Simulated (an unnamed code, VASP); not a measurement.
## Cu2Rh (Cu-Rh-Cu stack, (111) layers) in two plane-wave programs

Aim: how closely do two programs agree when they are given the same cell, functional and k mesh? The cell is taken from a series of runs on this material, whose earlier steps may have relaxed, scaled, displaced or heated it; both programs get it as it stands.

Main program and level: unnamed code; plane waves, with VASP 6.6.1 beside it; PBEsol.

**1. Starting point**

The cell holds 3 atoms: 2 Cu and 1 Rh. Cell: a = 2.561 Å, b = 2.561 Å, c = 32.576 Å, α = 90.0°, β = 90.0°, γ = 120.0°. It derives from Cu2Rh. Vacuum lies along c.

**2. The unnamed code: zone-centre phonons, PBEsol**

The unnamed code runs on its PAW soft_1 files.

Second derivatives magnify differences that forces hide, and they need a tight electronic threshold.

input.yaml reads:

```yaml
crystal:
  lattice:
    - [2.5611385499, -2.7516e-06, 0.0]
    - [-1.280566892, 2.2180124226, 0.0]
    - [0.0, 0.0, 32.5757230251]
  atoms:
    - { symbol: Cu, position: [0.0, 0.0, 0.1700783996] }
    - { symbol: Rh, position: [0.3333333333, 0.6666666667, 0.2361860086] }
    - { symbol: Cu, position: [0.6666666667, 0.3333333333, 0.3022936176] }
  periodic: [true, true, false]
kpoints:
  mp_grid: { grid: [8, 8, 1] }
hamiltonian:
  xc: pbesol
  pseudopotentials: { kind: paw, paw: { folder: soft_1 }, xc_functional: pbe }
scf:
  occupations: { method: methfessel_paxton, width: 0.2 }
output:
  eigenvalues: true
phonons:
  method: dfpt
  qmesh: [2, 2, 1]
  temperatures: { t_max: 1000, t_step: 50 }
  qpath:
    path:
      - [0.0, 0.0, 0.0]
      - [0.5, 0.0, 0.0]
      - [0.33333333, 0.33333333, 0.0]
      - [0.0, 0.0, 0.0]
    npoints: 10
```

Command:

```console
$ dft run input.yaml --threads 4 --pin off --max-ram 12288MiB --backend cpu --events-out ev --progress --plain --runs-dir out
```

Numbers of over 12 decimals in the logs are rounded to 6 here.

Output:

```text
Warning: crystal.symmetry: narrowed to the stabiliser of the run's FFT grids — unitary ops 12 → 6. A phonons.method: dfpt run fills in the rows of the dynamical matrix that it does not solve by its symmetry operations, which is exact only for operations that map its FFT grids onto themselves: filled in by any other, the frequencies could depend on the order in which like atoms are typed, or, by more than the grids' own error, on where the crystal sits among the grids' points. Excluded: 6 operations. The run can therefore solve more perturbations, solve them on more k-points, or both, and cost more. [rest of the remark cut]
Engine: dft, aarch64-unknown-linux-gnu
Pseudopotentials: kind: paw
Pseudopotential: Cu, paw, valence charge 19, recommended cutoff 420 eV (normal), soft_1/Cu.paw
Pseudopotential: Rh, paw, valence charge 17, recommended cutoff 420 eV (normal), soft_1/Rh.paw
Functional definition: PBEsol
  exchange = pbesol_x
  correlation = pbesol_c
Crystal: 3 atoms, lattice volume = 185.051 Å³
Basis set: ecut = 420 eV, 3703 PW (Γ), exchange–correlation on 36×36×450 points (8 copies of the dense FFT grid, shifted against one another)
Bands: 33, of which v1, the nominal top of the filled ones, is band 28 counted from 1 (27 counted from 0)
Symmetry: 12 space group operations
k-points: 10 of 64 (irreducible under 6 space group operations, time reversal used)
Non-local potential: Cu, projectors of the file, l = 0: 3, l = 1: 2, l = 2: 3, l = 3: 1
Non-local potential: Rh, projectors of the file, l = 0: 3, l = 1: 2, l = 2: 2, l = 3: 1
PAW form: soft (Blöchl's): semilocal exchange-correlation on the pseudo side does not see the compensation charge
PAW frozen core: Cu, regenerated for the run's functional, and the local potential with it (the file was generated under x = pbe(κ = 0.804, μ = 0.219515), c = pbe(β = 0.066725))
PAW frozen core: Rh, regenerated for the run's functional, and the local potential with it (the file was generated under x = pbe(κ = 0.804, μ = 0.219515), c = pbe(β = 0.066725))
PAW one-centre angular grid: Cu, 590 points (default); XC on 64 Gauss nodes
PAW one-centre angular grid: Rh, 590 points (default); XC on 64 Gauss nodes
Initial density: superposition of atomic densities (neutral atoms: chi_scale 0, normalization atom)
Initial wavefunctions: pseudopotential atomic-orbital guess
Functional: x = pbesol(κ = 0.804, μ = 0.123457), c = pbesol(β = 0.046)
SCF iter   1: F=—  HF=-19517.986644 eV  |F-HF|=—  |Δ(HF+E_count)|=         —  Δρ=1.53e-1  dr2=3.92e1  ethr=3.10e-3  ⟨swp⟩=14.6  Hψ=2398  notcnv=0
preconditioner: auto → LDOS  [metal: Δε(μ)=0.018 eV  Ē_g=6.772 eV  σ=0.200 eV  W_gap=0.07  n_scr=22 (ndim 8)  ℏωp=15.2 eV  f_vac=0.754  D(μ)=9.30/eV (n_scr^D=96)  β→1.0]
SCF iter   2: F=—  HF=-19519.754674 eV  |F-HF|=—  |Δ(HF+E_count)|=    1.77e0  S|Δr|=    0.00e0  Δρ=1.21e-1  dr2=2.88e1  ethr=3.10e-3  ⟨swp⟩=3.9  Hψ=1069  notcnv=0  defer=6
SCF iter   3: F=—  HF=-19515.787683 eV  |F-HF|=—  |Δ(HF+E_count)|=    3.97e0  S|Δr|=    0.00e0  Δρ=7.26e-2  dr2=5.97e0  ethr=3.10e-3  ⟨swp⟩=3.2  Hψ=875  notcnv=0  defer=8
SCF iter   4: F=—  HF=-19514.786129 eV  |F-HF|=—  |Δ(HF+E_count)|=    1.00e0  S|Δr|=    0.00e0  Δρ=7.58e-3  dr2=2.01e-1  ethr=3.10e-3  ⟨swp⟩=2.8  Hψ=869  notcnv=0  defer=8
SCF iter   5: F=—  HF=-19514.778605 eV  |F-HF|=—  |Δ(HF+E_count)|=   7.52e-3  S|Δr|=    0.00e0  Δρ=3.52e-3  dr2=9.90e-3  ethr=3.66e-4  ⟨swp⟩=2.3  Hψ=600  notcnv=0  defer=6
SCF iter   6: F=—  HF=-19514.790713 eV  |F-HF|=—  |Δ(HF+E_count)|=   1.21e-2  S|Δr|=    0.00e0  Δρ=1.03e-3  dr2=4.91e-3  ethr=1.80e-5  ⟨swp⟩=3.8  Hψ=742  notcnv=0  defer=6
SCF iter   7: F=—  HF=-19514.791918 eV  |F-HF|=—  |Δ(HF+E_count)|=   1.20e-3  S|Δr|=    0.00e0  Δρ=2.94e-4  dr2=8.79e-4  ethr=8.94e-6  ⟨swp⟩=2.2  Hψ=487  notcnv=0  defer=6
SCF iter   8: F=—  HF=-19514.791953 eV  |F-HF|=—  |Δ(HF+E_count)|=   3.54e-5  S|Δr|=    0.00e0  Δρ=1.61e-4  dr2=7.52e-5  ethr=1.60e-6  ⟨swp⟩=2.8  Hψ=603  notcnv=0  defer=6
SCF iter   9: F=—  HF=-19514.791961 eV  |F-HF|=—  |Δ(HF+E_count)|=   7.80e-6  S|Δr|=    0.00e0  Δρ=4.54e-5  dr2=3.88e-6  ethr=1.37e-7  ⟨swp⟩=3.1  Hψ=657  notcnv=0  defer=6
SCF iter  10: F=—  HF=-19514.791870 eV  |F-HF|=—  |Δ(HF+E_count)|=   9.09e-5  S|Δr|=    0.00e0  Δρ=1.86e-5  dr2=1.51e-6  ethr=7.05e-9  ⟨swp⟩=3.5  Hψ=740  notcnv=0  defer=6
SCF iter  11: F=—  HF=-19514.791870 eV  |F-HF|=—  |Δ(HF+E_count)|=   3.38e-8  S|Δr|=    0.00e0  Δρ=3.09e-6  dr2=4.91e-8  ethr=2.74e-9  ⟨swp⟩=3.0  Hψ=582  notcnv=0  defer=6
SCF iter  12: F=—  HF=-19514.791870 eV  |F-HF|=—  |Δ(HF+E_count)|=   4.65e-8  S|Δr|=    0.00e0  Δρ=4.47e-6  dr2=2.86e-8  ethr=8.93e-11  ⟨swp⟩=3.4  Hψ=782  notcnv=0  defer=6
SCF iter  13: F=—  HF=-19514.791870 eV  |F-HF|=—  |Δ(HF+E_count)|=   1.84e-9  S|Δr|=    0.00e0  Δρ=6.78e-7  dr2=3.12e-9  ethr=5.20e-11  ⟨swp⟩=2.9  Hψ=567  notcnv=0  defer=6
SCF iter  14: F=—  HF=-19514.791870 eV  |F-HF|=—  |Δ(HF+E_count)|=   6.87e-9  S|Δr|=    0.00e0  Δρ=5.49e-7  dr2=3.89e-10  ethr=5.66e-12  ⟨swp⟩=3.1  Hψ=600  notcnv=0  defer=6
SCF iter  15: F=—  HF=-19514.791870 eV  |F-HF|=—  |Δ(HF+E_count)|=   2.31e-9  S|Δr|=    0.00e0  Δρ=1.66e-7  dr2=2.78e-11  ethr=1.00e-12  ⟨swp⟩=3.1  Hψ=697  notcnv=0  defer=6
SCF iter  16: F=-19514.791870 eV  HF=-19514.791870 eV  |F-HF|=5.82e-11  |Δ(HF+E_count)|=  7.57e-10  S|Δr|=    0.00e0  Δρ=4.49e-8  dr2=3.60e-12  ethr=1.00e-12  ⟨swp⟩=17.8  Hψ=2544  notcnv=0
SCF 1 converged in 16 iterations: F = -19514.791870 eV  dr2 = 3.60e-12
  greatest PAW one-centre occupation: 1.000 electrons in one spin orbital (limit 2), on the Cu atom at site 2 (counted from 0), in its partial waves of l = 0
phonons: the bands overlap, so this run is a metal and interpolates without the dipole-dipole term. If the crystal is really an insulator or semiconductor, its LO-TO splitting is missing
NSCF: frozen V_eff on 10 k-points
WARN: eigensolver did not converge (k=4): 1 band(s) unlocked after 2 eigensolves, warm-restarted (20 sweeps on the last) at ethr=2.36e-12 eV (storage-precision floor; scheduled 1.00e-12 eV) (lowest unlocked band 32, counted from 0; max residual 3.17e-5 eV among the unlocked bands, 3.17e-5 eV over every band; other slots of this pass that fall short are told together in one closing line; warning suppressed until the next SCF loop or pass starts)
NSCF: frozen V_eff on 34 k-points
DFPT response loops at q = (0, 0, 0) (fractional): preconditioner auto → none (partly filled bands, converged f_vac=0.757); β = 0.50; Broyden in place of MSR1
NSCF: frozen V_eff on 68 k-points
DFPT response loops at q = (0, -0.5, 0) (fractional): mixed as the last ones told, above
SCF converged after 16 iterations
Stability not checked: this state was not tested for a lower state beside it, because cold or Methfessel-Paxton smearing, or corrected tetrahedra, fill the levels in a way that the test cannot read (fill_not_monotonic; see scf.lower_state_search)
Free energy (F): -19514.791870 eV
Harris-Foulkes:  -19514.791870 eV  (|F-HF|=5.82e-11)
Internal energy: -19514.778589 eV  (E = F + TS)
E sigma→0 (E₀):  -19514.788550 eV
Entropy (-TS):   -0.013281 eV (-4.427 meV/atom)
Fermi energy:    -5.288666 eV
--- Per-component energies (eV) ---
  E_band       = -2076.912811
  E_kinetic    = 1062.406198
  E_local      = -301963.630664  (includes V_loc(G=0)·N_el)
  E_nonlocal   = 2089.650607
  E_hartree    = 149470.550372
  E_xc         = -336.317985
  E_vxc        = -428.456545  (∫ρ·V_xc dr)
  E_paw        = -7102.408002  (= ΣΔE_a)
  E_vpaw       = -1777.985340  (= ΣTr[D̂ρ^β])
  E_aug_tail   = 0.001924  (compensation charges beyond the density's cutoff)
  E_ewald      = 137264.280355
  E_core_change = 0.688606  (= ΣΔE_core)
  E_smearing   = -0.013281  (= −TS)
  E_closure    = 0.000000  (closes the sum)
  Σ components = -19514.791870   (vs F -19514.791870, Δ=0.00e0)
--- Band table (eV; the first three rows and the last of 10) ---
  k-point 0: bands = [... 24 lower, -6.7202, -6.6492, -6.6492, -6.1475, -4.9929, -4.9929, -4.7981, -0.3194, ... 1 higher]
  k-point 1: bands = [... 24 lower, -6.9422, -6.8065, -6.5909, -5.8507, -5.3392, -5.0708, -3.2225, 0.1248, ... 1 higher]
  k-point 2: bands = [... 24 lower, -6.8936, -6.8639, -5.9195, -5.8700, -5.2474, -3.9615, -1.1912, 1.4346, ... 1 higher]
  k-point 9: bands = [... 24 lower, -6.3269, -6.1901, -5.3718, -1.2357, -0.5138, -0.1349, 1.0925, 3.0482, ... 1 higher]
--- Phonons (Γ-DFPT): 6 representative perturbations + reference (Σ response iterations 42) ---
  ASR residual: 5.907e-5 → 0.000e0 eV/Å²; symmetrization residual: 3.400e-5 eV/Å²
  The last average, over the group as it would stand without the narrowing to the FFT grids, took up to 5.673e-6 eV/Å² of the zone centre's force constants
  ASR residual per site (eV/Å²): 4.77e-5 3.36e-5 5.91e-5
  Γ frequencies (cm⁻¹): 0.00 0.00 0.00 69.32 69.32 96.88 96.88 151.67 210.84
--- Phonons (arbitrary-q DFPT): 2 irreducible q on the 2×2×1 mesh ---
  q = [0.0000, 0.0000, 0.0000] (star 1, of the zone-centre solve; hermiticity 3.67e-6, symmetrization 1.83e-6, taken by the last average 6.10e-7): -0.00 0.00 0.00 69.32 69.32 96.88 96.88 151.67 210.84
  q = [0.0000, -0.5000, 0.0000] (star 3, 9 solved perturbations in 267 linear systems a pass and spin channel, the states on 34 of 64 k-point pairs; hermiticity 8.98e-7, symmetrization 3.06e-7, taken by the last average 2.23e-7): 59.35 117.04 124.67 133.46 155.62 173.07 200.11 201.26 268.12
  sum rule: each row above includes the acoustic sum rule's correction from the zone centre's row sums; it moved no ω² by more than (0.50 cm⁻¹)²
  mesh force constants: q→R imaginary residual 1.52e-17; ASR residual 5.907e-5 → 0.000e0 eV/Å²; symmetrization residual 1.066e-14 eV/Å²
  interpolated dispersion: 31 rows × 9 modes
  density of states and harmonic sums: on the 28×28×1 q-mesh, interpolated from the force constants of a 2×2×1 supercell (no non-analytic term)
  largest difference from the sums on the solved wave vectors: F 1.44e-1 eV, S 2.05e-4 and C_V 6.10e-5 eV/K
  zero-point energy: 0.080626 eV/cell   skipped modes (ω ≤ 0): 7, of them read as no rigid motion or as one in doubt: 4 (3.827e-2 modes/cell left out, lowest -8.48 cm⁻¹)   left out of the sums: 4.68e-3 of the cell's modes: C_V's classical limit lies that fraction below 3 k_B per atom; for a crystal, a wire or a layer, F and S can be off by more, and a phonons.interpolated_qmesh denser along its periods is the remedy for the sampling
```

It took 77 s on 4 threads of Arm Neoverse V2, shared host; peak memory 1 GiB.

[end of part 1 of 2]

[Lines on the potential files, build, host, timing and source positions are cut from VASP's logs without a mark.]

[Logs are printed without paths, hosts, clocks, repeated set-up lines and the standing remarks that a program may print on its own settings, such as how far it seeks lower states.]

[Hosts, paths, dates, database ids (printed as entryN), source tags and the programs' standing remarks are cut or masked in the printed files.]

[VASP runs that did not converge can be left out without a line of their own.]
